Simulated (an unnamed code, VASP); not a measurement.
# HfTeS in two plane-wave programs, part 2 of 2

Aim: how closely do two programs agree when they are given the same cell, functional and k mesh? The cell is taken from a series of runs on this material, whose earlier steps may have relaxed, scaled, displaced or heated it; both programs get it as it stands.

VASP 6.6.1 and the unnamed code.

So far: Set-up; VASP: zone-centre phonons, PBEsol.

## (3) the unnamed code: zone-centre phonons, PBEsol

Level of this step: the unnamed code beside VASP: Kohn-Sham DFT, plane waves, PBEsol (unnamed code).

The unnamed code runs on its PAW soft_1 files.

The same cell, functional, mesh and smearing now go to the unnamed code, which takes its cutoff from its data sets.

input.yaml reads:

```yaml
crystal:
  lattice:
    - [3.7343976054, 0.0, 0.0]
    - [-1.8671988027, 3.2017423621, 0.0]
    - [0.0, 0.0, 30.0]
  atoms:
    - { symbol: Hf, position: [-0.0002316253, -0.0004632507, 0.3389066864] }
    - { symbol: S, position: [0.3343674509, 0.6687349019, 0.3825938106] }
    - { symbol: Te, position: [0.6658641744, 0.3317283488, 0.2751661696] }
  periodic: [true, true, false]
kpoints:
  mp_grid: { grid: [15, 15, 1] }
hamiltonian:
  xc: pbesol
  pseudopotentials: { kind: paw, paw: { folder: soft_1 }, xc_functional: pbe }
scf:
  occupations: { method: methfessel_paxton, width: 0.2 }
output:
  eigenvalues: true
phonons:
  method: dfpt
```

The run is started by

```
$ dft run input.yaml --threads 8 --pin off --max-ram 16384MiB --backend cpu --events-out ev --progress --plain --runs-dir out
```

Numbers of over 12 decimals in the logs are rounded to 6 here.

The log of the run:

```text
zone centre: on kpoints.mp_grid the ground state, and the responses unless they are solved on pairs of k-points, stand on 64 of the mesh's 225 k-points, reduced under 2 symmetry operations, with k and −k counted as one. Each operation leaves every solved displacement unchanged or reverses it
Engine: dft, aarch64-unknown-linux-gnu
Pseudopotentials: kind: paw
Pseudopotential: Hf, paw, valence charge 26, recommended cutoff 420 eV (normal), soft_1/Hf.paw
Pseudopotential: S, paw, valence charge 6, recommended cutoff 420 eV (normal), soft_1/S.paw
Pseudopotential: Te, paw, valence charge 16, recommended cutoff 420 eV (normal), soft_1/Te.paw
Functional definition: PBEsol
  exchange = pbesol_x
  correlation = pbesol_c
Crystal: 3 atoms, lattice volume = 358.697 Å³
Basis set: ecut = 420 eV, 7049 PW (Γ), exchange–correlation on 50×50×432 points (8 copies of the dense FFT grid, shifted against one another)
Bands: 29, of which v1, the nominal top of the filled ones, is band 24 counted from 1 (23 counted from 0)
Symmetry: 2 space group operations
k-points: 64 of 225 (time reversal used)
Non-local potential: Hf, projectors of the file, l = 0: 3, l = 1: 2, l = 2: 2, l = 3: 3
Non-local potential: S, projectors of the file, l = 0: 2, l = 1: 2, l = 2: 1
Non-local potential: Te, projectors of the file, l = 0: 2, l = 1: 2, l = 2: 2, l = 3: 1
PAW form: soft (Blöchl's): semilocal exchange-correlation on the pseudo side does not see the compensation charge
PAW frozen core: Hf, regenerated for the run's functional, and the local potential with it (the file was generated under x = pbe(κ = 0.804, μ = 0.219515), c = pbe(β = 0.066725))
PAW frozen core: S, regenerated for the run's functional, and the local potential with it (the file was generated under x = pbe(κ = 0.804, μ = 0.219515), c = pbe(β = 0.066725))
PAW frozen core: Te, regenerated for the run's functional, and the local potential with it (the file was generated under x = pbe(κ = 0.804, μ = 0.219515), c = pbe(β = 0.066725))
PAW one-centre angular grid: Hf, 590 points (default); XC on 64 Gauss nodes
PAW one-centre angular grid: S, 110 points (default); XC on 64 Gauss nodes
PAW one-centre angular grid: Te, 590 points (default); XC on 64 Gauss nodes
Initial density: superposition of atomic densities (neutral atoms: chi_scale 0, normalization atom)
Initial wavefunctions: pseudopotential atomic-orbital guess
Functional: x = pbesol(κ = 0.804, μ = 0.123457), c = pbesol(β = 0.046)
SCF iter   1: F=—  HF=-23389.317447 eV  |F-HF|=—  |Δ(HF+E_count)|=         —  Δρ=1.76e-2  dr2=1.71e0  ethr=3.10e-3  ⟨swp⟩=13.3  Hψ=12886  notcnv=0
preconditioner: auto → LDOS  [metal: Δε(μ)=0.102 eV  Ē_g=11.374 eV  σ=0.200 eV  W_gap=0.40  n_scr=22 (ndim 8)  ℏωp=10.7 eV  f_vac=0.761  D(μ)=0.55/eV (n_scr^D=4)  β→1.0]
SCF iter   2: F=—  HF=-23389.354621 eV  |F-HF|=—  |Δ(HF+E_count)|=   3.72e-2  S|Δr|=    0.00e0  Δρ=1.55e-2  dr2=2.03e0  ethr=3.10e-3  ⟨swp⟩=4.8  Hψ=5858  notcnv=0  defer=11
SCF iter   3: F=—  HF=-23388.838330 eV  |F-HF|=—  |Δ(HF+E_count)|=   5.16e-1  S|Δr|=    0.00e0  Δρ=2.93e-3  dr2=2.48e-1  ethr=3.10e-3  ⟨swp⟩=4.2  Hψ=5087  notcnv=0  defer=7
SCF iter   4: F=—  HF=-23388.803721 eV  |F-HF|=—  |Δ(HF+E_count)|=   3.46e-2  S|Δr|=    0.00e0  Δρ=1.41e-3  dr2=1.23e-2  ethr=5.17e-4  ⟨swp⟩=2.7  Hψ=3485  notcnv=0  defer=6
SCF iter   5: F=—  HF=-23388.804818 eV  |F-HF|=—  |Δ(HF+E_count)|=   1.10e-3  S|Δr|=    0.00e0  Δρ=6.67e-4  dr2=1.28e-3  ethr=2.56e-5  ⟨swp⟩=3.0  Hψ=4279  notcnv=0  defer=6
SCF iter   6: F=—  HF=-23388.803861 eV  |F-HF|=—  |Δ(HF+E_count)|=   9.57e-4  S|Δr|=    0.00e0  Δρ=2.40e-4  dr2=2.00e-4  ethr=2.66e-6  ⟨swp⟩=2.7  Hψ=3779  notcnv=0  defer=6
SCF iter   7: F=—  HF=-23388.803846 eV  |F-HF|=—  |Δ(HF+E_count)|=   1.53e-5  S|Δr|=    0.00e0  Δρ=7.59e-5  dr2=5.22e-5  ethr=4.17e-7  ⟨swp⟩=3.0  Hψ=4168  notcnv=0  defer=6
SCF iter   8: F=—  HF=-23388.803845 eV  |F-HF|=—  |Δ(HF+E_count)|=   7.60e-7  S|Δr|=    0.00e0  Δρ=3.25e-5  dr2=4.52e-6  ethr=1.09e-7  ⟨swp⟩=3.0  Hψ=3368  notcnv=0  defer=6
SCF iter   9: F=—  HF=-23388.803924 eV  |F-HF|=—  |Δ(HF+E_count)|=   7.92e-5  S|Δr|=    0.00e0  Δρ=7.21e-6  dr2=1.54e-7  ethr=9.42e-9  ⟨swp⟩=3.0  Hψ=3759  notcnv=0  defer=6
SCF iter  10: F=—  HF=-23388.803925 eV  |F-HF|=—  |Δ(HF+E_count)|=   9.66e-8  S|Δr|=    0.00e0  Δρ=2.55e-6  dr2=2.02e-8  ethr=3.20e-10  ⟨swp⟩=3.2  Hψ=4370  notcnv=0  defer=6
SCF iter  11: F=—  HF=-23388.803925 eV  |F-HF|=—  |Δ(HF+E_count)|=   8.62e-8  S|Δr|=    0.00e0  Δρ=9.80e-7  dr2=3.26e-9  ethr=4.20e-11  ⟨swp⟩=3.1  Hψ=4062  notcnv=0  defer=6
SCF iter  12: F=—  HF=-23388.803925 eV  |F-HF|=—  |Δ(HF+E_count)|=  2.29e-10  S|Δr|=    0.00e0  Δρ=2.75e-7  dr2=4.07e-10  ethr=6.79e-12  ⟨swp⟩=3.5  Hψ=4547  notcnv=0  defer=6
SCF iter  13: F=—  HF=-23388.803925 eV  |F-HF|=—  |Δ(HF+E_count)|=   2.26e-9  S|Δr|=    0.00e0  Δρ=9.31e-8  dr2=2.65e-11  ethr=1.00e-12  ⟨swp⟩=3.3  Hψ=3692  notcnv=0  defer=6
SCF iter  14: F=-23388.803925 eV  HF=-23388.803925 eV  |F-HF|=9.82e-11  |Δ(HF+E_count)|=  8.69e-10  S|Δr|=    0.00e0  Δρ=2.16e-8  dr2=2.50e-12  ethr=1.00e-12  ⟨swp⟩=15.3  Hψ=14666  notcnv=0
SCF 1 converged in 14 iterations: F = -23388.803925 eV  dr2 = 2.50e-12
  greatest PAW one-centre occupation: 0.998 electrons in one spin orbital (limit 2), on the Hf atom at site 0 (counted from 0), in its partial waves of l = 3
DFPT response loops at Γ: preconditioner auto → none (partly filled bands, converged f_vac=0.769); β = 0.50; Broyden in place of MSR1
SCF converged after 14 iterations
Stability not checked: this state was not tested for a lower state beside it, because cold or Methfessel-Paxton smearing, or corrected tetrahedra, fill the levels in a way that the test cannot read (fill_not_monotonic; see scf.lower_state_search)
Free energy (F): -23388.803925 eV
Harris-Foulkes:  -23388.803925 eV  (|F-HF|=9.82e-11)
Internal energy: -23388.805001 eV  (E = F + TS)
E sigma→0 (E₀):  -23388.804194 eV
Entropy (-TS):   0.001076 eV (0.359 meV/atom)
Fermi energy:    -4.714696 eV
--- Per-component energies (eV) ---
  E_band       = -1172.902007
  E_kinetic    = 685.591734
  E_local      = -115570.358602  (includes V_loc(G=0)·N_el)
  E_nonlocal   = 170.631949
  E_hartree    = 57224.551955
  E_xc         = -473.620510
  E_vxc        = -438.446363  (∫ρ·V_xc dr)
  E_paw        = -12763.227995  (= ΣΔE_a)
  E_vpaw       = -469.424627  (= ΣTr[D̂ρ^β])
  E_aug_tail   = 0.000179  (compensation charges beyond the density's cutoff)
  E_ewald      = 47335.938474
  E_core_change = 1.687817  (= ΣΔE_core)
  E_smearing   = 0.001076  (= −TS)
  E_closure    = 0.000000  (closes the sum)
  Σ components = -23388.803925   (vs F -23388.803925, Δ=0.00e0)
--- Band table (eV; the first three rows and the last of 64) ---
  k-point 0: bands = [... 20 lower, -8.3613, -6.9414, -4.3941, -4.3191, -3.9275, -3.8455, -3.2749, -1.2864, ... 1 higher]
  k-point 1: bands = [... 20 lower, -8.4079, -6.8243, -4.9131, -4.7049, -3.7587, -3.6010, -3.0868, -1.1413, ... 1 higher]
  k-point 2: bands = [... 20 lower, -8.3690, -6.6501, -5.8358, -5.1128, -3.8799, -3.1584, -2.8427, -1.1734, ... 1 higher]
  k-point 63: bands = [... 20 lower, -8.5747, -8.1008, -7.1656, -6.7798, -3.8115, -2.8547, -1.9975, -0.9558, ... 1 higher]
--- Phonons (Γ-DFPT): 9 representative perturbations + reference, on 64 of 225 k-points (Σ response iterations 40) ---
  k mesh reduced under 2 symmetry operations, with k and −k counted as one. Each operation leaves every solved displacement unchanged or reverses it
  ASR residual: 3.215e-5 → 0.000e0 eV/Å²; symmetrization residual: 1.424e-5 eV/Å²
  ASR residual per site (eV/Å²): 1.43e-5 3.22e-5 1.40e-5
  Γ frequencies (cm⁻¹): 0.00 0.00 0.00 90.72 91.11 179.61 230.87 231.23 296.51
  non-analytic LO–TO correction: not included (Born effective charges unavailable; polar crystals: no LO–TO splitting at Γ)
```

Run time: 2.3 min. Hardware: 8 threads of Arm Neoverse V1, shared host; peak memory 2.5 GiB.

In the SCF lines HF is the Harris–Foulkes energy and dr2 the Hartree energy of the density residual, in eV; the loop may stop once dr2 is under the threshold and the program's other checks hold. Hψ counts applications of the Hamiltonian.

## (4) Comparison

Known differences besides the potentials themselves: the unnamed code cuts the interaction across the vacuum, VASP repeats the sheet without a dipole correction; the data sets hold 48 valence electrons in the unnamed code (on its PAW soft_1 files) and 22 in VASP; the cutoff is 420 eV in the unnamed code and 500 eV in VASP; the unnamed code makes its cores anew for this functional, VASP keeps those of its PBE data sets. Total energies have different zeros and are not compared.

Both answers:

| quantity | unnamed code | VASP | difference |
| --- | --- | --- | --- |
| optical mode 1 (cm⁻¹) | 90.7 | 90.4 | +0.38 % |
| optical mode 2 (cm⁻¹) | 91.1 | 90.9 | +0.26 % |
| optical mode 3 (cm⁻¹) | 179.6 | 179.7 | -0.06 % |
| optical mode 4 (cm⁻¹) | 230.9 | 230.3 | +0.24 % |
| optical mode 5 (cm⁻¹) | 231.2 | 230.7 | +0.22 % |
| optical mode 6 (cm⁻¹) | 296.5 | 297.1 | -0.20 % |

Modes are paired by rising frequency, not by their patterns, so a pair may set unlike modes beside each other; they are those without the splitting of longitudinal modes. Where the cell holds vacuum, a pressure given here is an average over it and none of the material.

## (5) Results

```json
{
  "r.m.s. difference of the optical zone-centre modes, each program's sorted by frequency (zone-centre phonons, PBEsol)": "0.43 cm⁻¹"
}
```

**Reading.** The r.m.s. difference of the optical zone-centre modes, each program's sorted by frequency is 0.43 cm⁻¹ (zone-centre phonons, PBEsol). The data sets hold unlike numbers of valence electrons (48 in the unnamed code and 22 in VASP), so part of the differences may come from the potentials. Such differences can come from data sets, numerical settings and the points named under the comparisons, not from the functional's error against experiment.

[Lines on the potential files, build, host, timing and source positions are cut from VASP's logs without a mark.]

[Logs are printed without paths, hosts, clocks, repeated set-up lines and the standing remarks that a program may print on its own settings, such as how far it seeks lower states.]

[Hosts, paths, dates, database ids (printed as entryN), source tags and the programs' standing remarks are cut or masked in the printed files.]

[VASP runs that did not converge can be left out without a line of their own.]
